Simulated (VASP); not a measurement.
OSZICAR of a VASP run on GaP (relaxed from the zinc blende structure, space group F-43m):

### OSZICAR
```
       N       E                     dE             d eps       ncg     rms          rms(c)
DAV:   1     0.713030270589E+02    0.71303E+02   -0.82091E+03   770   0.175E+03
DAV:   2    -0.474170319413E+01   -0.76045E+02   -0.73558E+02   824   0.304E+02
DAV:   3    -0.100820606996E+02   -0.53404E+01   -0.53231E+01   939   0.709E+01
DAV:   4    -0.101646761210E+02   -0.82615E-01   -0.82576E-01   924   0.952E+00
DAV:   5    -0.101665404075E+02   -0.18643E-02   -0.18642E-02   937   0.121E+00    0.461E+00
DAV:   6    -0.989353043324E+01    0.27301E+00   -0.45490E-01  1198   0.157E+01    0.295E+00
DAV:   7    -0.984401072761E+01    0.49520E-01   -0.12419E-01  1026   0.317E+00    0.109E+00
DAV:   8    -0.984091452212E+01    0.30962E-02   -0.14766E-02   917   0.184E+00    0.217E-01
DAV:   9    -0.984102569761E+01   -0.11118E-03   -0.12578E-03  1002   0.640E-01    0.682E-02
DAV:  10    -0.984103205020E+01   -0.63526E-05   -0.82577E-05   930   0.889E-02    0.241E-02
DAV:  11    -0.984105459985E+01   -0.22550E-04   -0.23889E-05   824   0.601E-02    0.458E-03
DAV:  12    -0.984105449601E+01    0.10384E-06   -0.15684E-06   705   0.204E-02
   1 F= -.98410545E+01 E0= -.98410545E+01  d E =-.984105E+01
       N       E                     dE             d eps       ncg     rms          rms(c)
DAV:   1    -0.125283803863E+02   -0.26873E+01   -0.40403E+01  1009   0.160E+02    0.923E+00
DAV:   2    -0.105202894401E+02    0.20081E+01   -0.29407E+00   939   0.338E+01    0.453E+00
DAV:   3    -0.993536543105E+01    0.58492E+00   -0.10786E+00   989   0.213E+01    0.720E-01
DAV:   4    -0.989411576411E+01    0.41250E-01   -0.10103E-01   899   0.623E+00    0.405E-01
DAV:   5    -0.988654244747E+01    0.75733E-02   -0.78833E-03   899   0.152E+00    0.200E-01
DAV:   6    -0.988536410787E+01    0.11783E-02   -0.35759E-03   934   0.132E+00    0.681E-02
DAV:   7    -0.988532334046E+01    0.40767E-04   -0.71629E-04   994   0.612E-01    0.202E-02
DAV:   8    -0.988532305202E+01    0.28845E-06   -0.10277E-04   884   0.148E-01    0.103E-02
DAV:   9    -0.988532172671E+01    0.13253E-05   -0.14291E-05   939   0.761E-02    0.322E-03
DAV:  10    -0.988532187007E+01   -0.14336E-06   -0.25386E-06   659   0.236E-02
   2 F= -.98853219E+01 E0= -.98853219E+01  d E =-.442674E-01
       N       E                     dE             d eps       ncg     rms          rms(c)
DAV:   1    -0.103735873220E+02   -0.48827E+00   -0.57537E+00   984   0.472E+01    0.407E+00
DAV:   2    -0.100081074668E+02    0.36548E+00   -0.75864E-01   954   0.273E+01    0.175E+00
DAV:   3    -0.992571942041E+01    0.82388E-01   -0.80006E-02   999   0.573E+00    0.486E-01
DAV:   4    -0.991664448164E+01    0.90749E-02   -0.92067E-03   861   0.117E+00    0.184E-01
DAV:   5    -0.991519458811E+01    0.14499E-02   -0.92219E-04   978   0.437E-01    0.361E-02
DAV:   6    -0.991518909384E+01    0.54943E-05   -0.36326E-05  1062   0.532E-02    0.129E-02
DAV:   7    -0.991519034370E+01   -0.12499E-05   -0.37663E-06   904   0.158E-02    0.812E-03
DAV:   8    -0.991519090779E+01   -0.56409E-06   -0.72867E-07   532   0.113E-02
   3 F= -.99151909E+01 E0= -.99151909E+01  d E =-.741364E-01
```

Task: Which electronic solver shows in the log?

Result: It is blocked Davidson (ALGO = Normal, or the opening steps of other solvers). The INCAR had ALGO = Normal.

Task: Can the final energy be trusted as converged?

Result: The run converged. It stopped with EDIFF = 1E-6, NELM = 100, NSW = 60 and EDIFFG = -0.01 after 3 ionic steps (PBEsol GGA, plane waves, VASP's PBE PAW potentials (set 64)). Energy and stress use the plane-wave basis of the starting cell, though the volume grew from 37.0 to 40.1 Å^3. So the steps are converged, but the final energy should be taken from a fresh run on the relaxed cell.

The structure was generated: GaP was put into the zinc blende type (F-43m), which is its known phase at ambient pressure. This run relaxes it. Symmetry was kept, so distortions that lower it aren't found.
